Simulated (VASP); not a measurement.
TlI (zincblende): one PBEsol relaxation of cell and atoms in two programs

Start cell

```
Tl I
1.0
     0.00000    3.96834    3.96834
     3.96834    0.00000    3.96834
     3.96834    3.96834    0.00000
Tl I
1 1
Direct
  0.00000 0.00000 0.00000
  0.25000 0.25000 0.25000
```

Each program uses its own PAW datasets. VASP's cell holds 20 valence electrons and the unnamed code's 30.

Cutoffs: 600 eV in VASP, 420 eV in the unnamed code. k meshes: 6×6×6 and 6×6×6.

```tsv
	VASP	unnamed code
relaxed cell vector lengths	5.471, 5.471, 5.471 Å	5.471, 5.471, 5.471 Å
relaxed cell volume	115.81 Å³	115.78 Å³
```

The PBEsol relaxation behind this (2 atoms in its input) took 54 s (wall time) on one MPI rank of Intel Xeon Platinum 8488C. Launch command: `mpirun -np 1 vasp_std`. The host was shared with other jobs, which can slow a run.
